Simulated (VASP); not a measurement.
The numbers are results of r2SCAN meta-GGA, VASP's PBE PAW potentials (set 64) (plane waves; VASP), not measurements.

Input for VASP

**POSCAR**
```
Fe3Si
2.9769610
  1.0000001479   0.0000000000   0.0000000000
  0.0000000000   1.0000001479   0.0000000000
  0.0000000000   0.0000000000   1.7356183389
Fe Si
3 1
direct
  0.5000000000   0.5000000000   0.7615356875
  0.5000000000   0.5000000000   0.2384643125
  0.0000000000   0.0000000000   0.5000000000
  0.0000000000   0.0000000000   0.0000000000
```

KPOINTS_OPT:
```
k-points along high-symmetry lines
6
Line-mode
Reciprocal
  0.000000   0.000000   0.000000 ! GAMMA
  0.000000   0.500000   0.000000 ! X

  0.000000   0.500000   0.000000 ! X
  0.500000   0.500000   0.000000 ! M

  0.500000   0.500000   0.000000 ! M
  0.000000   0.000000   0.000000 ! GAMMA

  0.000000   0.000000   0.000000 ! GAMMA
  0.000000   0.000000   0.500000 ! Z

  0.000000   0.000000   0.500000 ! Z
  0.000000   0.500000   0.500000 ! R

  0.000000   0.500000   0.500000 ! R
  0.500000   0.500000   0.500000 ! A

  0.500000   0.500000   0.500000 ! A
  0.000000   0.000000   0.500000 ! Z

  0.000000   0.500000   0.000000 ! X
  0.000000   0.500000   0.500000 ! R

  0.500000   0.500000   0.000000 ! M
  0.500000   0.500000   0.500000 ! A
```

**KPOINTS**
```
Automatic mesh
0
Gamma
11 11 7
0 0 0
```

### INCAR
```
NEDOS = 601
LMIXTAU = .TRUE.
ISPIN = 2
LREAL = .FALSE.
EDIFF = 1E-7   ! SCF stop (eV)
LMAXMIX = 4   ! l cut-off of mixed one-centre charges
LASPH = .TRUE.   ! aspherical one-centre terms
METAGGA = R2SCAN
ISIF = 2   ! forces and stress, cell fixed
PREC = Accurate
ALGO = Normal   ! blocked Davidson
LORBIT = 11
NELM = 100   ! most electronic steps
LWAVE = .FALSE.
SYSTEM = Fe3Si
ENCUT = 400
LCHARG = .FALSE.
LEFG = .TRUE.
ISMEAR = -5   ! tetrahedra, Bloechl
```

POTCAR, in this order: Fe Si (PBE.64 set). Program: vasp_std. The INCAR's line for the spin-polarised start is left out here.

Output

**OSZICAR**
```
       N       E                     dE             d eps       ncg     rms          rms(c)
DAV:   1     0.147140195453E+03    0.14714E+03   -0.10484E+04  7400   0.128E+03
DAV:   2    -0.491878352098E+02   -0.19633E+03   -0.18542E+03  7392   0.307E+02
DAV:   3    -0.585693872841E+02   -0.93816E+01   -0.88967E+01  8566   0.888E+01
DAV:   4    -0.588031399643E+02   -0.23375E+00   -0.23295E+00  9200   0.127E+01
DAV:   5    -0.588097860917E+02   -0.66461E-02   -0.66496E-02  9096   0.188E+00    0.241E+01
DAV:   6    -0.548272087502E+02    0.39826E+01   -0.58269E+01  9014   0.123E+02    0.196E+01
DAV:   7    -0.524626733759E+02    0.23645E+01   -0.10223E+01  9134   0.656E+01    0.114E+01
DAV:   8    -0.528176928756E+02   -0.35502E+00   -0.48709E+00  9450   0.502E+01    0.105E+01
DAV:   9    -0.524371259504E+02    0.38057E+00   -0.18620E+00 10180   0.337E+01    0.378E+00
DAV:  10    -0.524196633833E+02    0.17463E-01   -0.25175E-01  9914   0.832E+00    0.129E+00
DAV:  11    -0.524224110593E+02   -0.27477E-02   -0.36364E-02  8926   0.239E+00    0.688E-01
DAV:  12    -0.524230139786E+02   -0.60292E-03   -0.47318E-03 10586   0.892E-01    0.293E-01
DAV:  13    -0.524232333991E+02   -0.21942E-03   -0.11056E-03 10388   0.363E-01    0.125E-01
DAV:  14    -0.524232217944E+02    0.11605E-04   -0.39043E-04 10122   0.264E-01    0.735E-02
DAV:  15    -0.524232148046E+02    0.69899E-05   -0.73330E-05 10096   0.183E-01    0.286E-02
DAV:  16    -0.524232293813E+02   -0.14577E-04   -0.17461E-05  9228   0.483E-02    0.887E-03
DAV:  17    -0.524232312070E+02   -0.18256E-05   -0.12112E-06  8442   0.126E-02    0.447E-03
DAV:  18    -0.524232309738E+02    0.23313E-06   -0.91530E-08  4418   0.487E-03    0.155E-03
DAV:  19    -0.524232313833E+02   -0.40951E-06   -0.52389E-08  3924   0.344E-03    0.101E-03
DAV:  20    -0.524232313045E+02    0.78839E-07   -0.19105E-08  3810   0.232E-03
   1 F= -.52423231E+02 E0= -.52423231E+02  d E =0.000000E+00  mag=     7.0711
       N       E                     dE             ncg
```

File OUTCAR:
```
------------------------ aborting loop because EDIFF is reached ----------------------------------------
  FORCE on cell =-STRESS in cart. coord.  units (eV):
  Direction    XX          YY          ZZ          XY          YZ          ZX
  --------------------------------------------------------------------------------------
  Total       -0.1271816     -0.1271816      0.0781695      0.0000000      0.0000000     -0.0000000
  in kB       -4.4500104     -4.4500104      2.7351072      0.0000000      0.0000000     -0.0000000
  external PRESSURE =      -2.0549712 kB  Pullay stress =       0.0000000 kB
  volume of cell :       45.79
      direct lattice vectors                 reciprocal lattice vectors
     2.976961440  0.000000000  0.000000000     0.335912984  0.000000000  0.000000000
     0.000000000  2.976961440  0.000000000     0.000000000  0.335912984  0.000000000
     0.000000000  0.000000000  5.166868106     0.000000000  0.000000000  0.193540841
 POSITION                                       TOTAL-FORCE (eV/Angst)
 -----------------------------------------------------------------------------------
      1.48848      1.48848      3.93475         0.000000     -0.000000      0.031148
      1.48848      1.48848      1.23211        -0.000000      0.000000     -0.031148
      0.00000      0.00000      2.58343        -0.000000     -0.000000      0.000000
      0.00000      0.00000      0.00000        -0.000000     -0.000000      0.000000
 -----------------------------------------------------------------------------------
    total drift:                               -0.000000     -0.000000      0.000000
  FREE ENERGIE OF THE ION-ELECTRON SYSTEM (eV)
  ---------------------------------------------------
  free  energy   TOTEN  =       -52.4232313045 eV

  energy  without entropy=      -52.4232313045  energy(sigma->0) =      -52.42323130

 total charge

# of ion       s       p       d       tot
------------------------------------------
    1        0.466   0.596   6.327   7.389
    2        0.466   0.596   6.327   7.389
    3        0.470   0.566   6.178   7.213
    4        0.712   0.919   0.000   1.631
--------------------------------------------------
tot          2.114   2.676  18.831  23.622

 magnetization (x)

# of ion       s       p       d       tot
------------------------------------------
    1       -0.000  -0.042   2.324   2.281
    2       -0.000  -0.042   2.324   2.281
    3        0.005  -0.061   2.865   2.808
    4       -0.020  -0.082   0.000  -0.102
--------------------------------------------------
tot         -0.016  -0.228   7.513   7.269

 Electric field gradients after diagonalization (V/A^2)
 (convention: |V_zz| > |V_xx| > |V_yy|)
----------------------------------------------------------------------
 ion       V_xx      V_yy      V_zz     asymmetry (V_yy - V_xx)/ V_zz
----------------------------------------------------------------------
   1      23.586    23.586   -47.172       0.000
   2      23.586    23.586   -47.172       0.000
   3      -9.833    -9.833    19.665       0.000
   4       7.102     7.102   -14.204       0.000
```
(Selected blocks of OUTCAR.)

OUTCAR:
```
 val. band max:        8.0561795325   @ k =   0.2727   0.2727   0.0000

 cond. band min:       7.8597157099   @ k =   0.2727   0.0000   0.0000


 Fermi energy:         8.0367005193

 spin component 1

 k-point     1 :       0.0000    0.0000    0.0000
  band No.  band energies     occupation
      1      -4.7308      1.00000
      2       1.2168      1.00000
      3       2.0893      1.00000
      4       2.4140      1.00000
      5       3.4507      1.00000
      6       4.1110      1.00000
      7       4.3257      1.00000
      8       4.3257      1.00000
      9       4.6897      1.00000
     10       4.6924      1.00000
     11       4.6924      1.00000
     12       5.0389      1.00000
     13       5.8207      1.00000
     14       5.9138      1.00000
     15       6.2668      1.00000
     16       6.2668      1.00000
     17       6.5945      1.00000
     18       7.9804      0.54461
     19      11.5755      0.00000
     20      11.5755      0.00000
     21      15.3091      0.00000
     22      17.9811      0.00000

 k-point     2 :       0.0909    0.0000    0.0000
  band No.  band energies     occupation
      1      -4.5923      1.00000
      2       1.3332      1.00000
      3       2.1066      1.00000
      4       2.4518      1.00000
      5       3.4240      1.00000
      6       4.0681      1.00000
      7       4.1816      1.00000
      8       4.3076      1.00000
      9       4.6219      1.00000
     10       4.7864      1.00000
     11       4.8420      1.00000
     12       5.1615      1.00000
     13       5.8175      1.00000
     14       5.8631      1.00000
     15       6.2016      1.00000
     16       6.3650      1.00000
     17       6.4488      1.00000
     18       7.9496      0.66604
     19      10.6387      0.00000
     20      11.8380      0.00000
     21      15.8362      0.00000
     22      17.9539      0.00000

 k-point     3 :       0.1818    0.0000    0.0000
...
```

The run has a spin-polarised start. For a metal the tetrahedron method with Blöchl corrections gives inexact stress and forces.

The structure comes from a computed database's Fe3Si entry (P4/mmm); how it stands against other phases isn't given here. It was relaxed first.
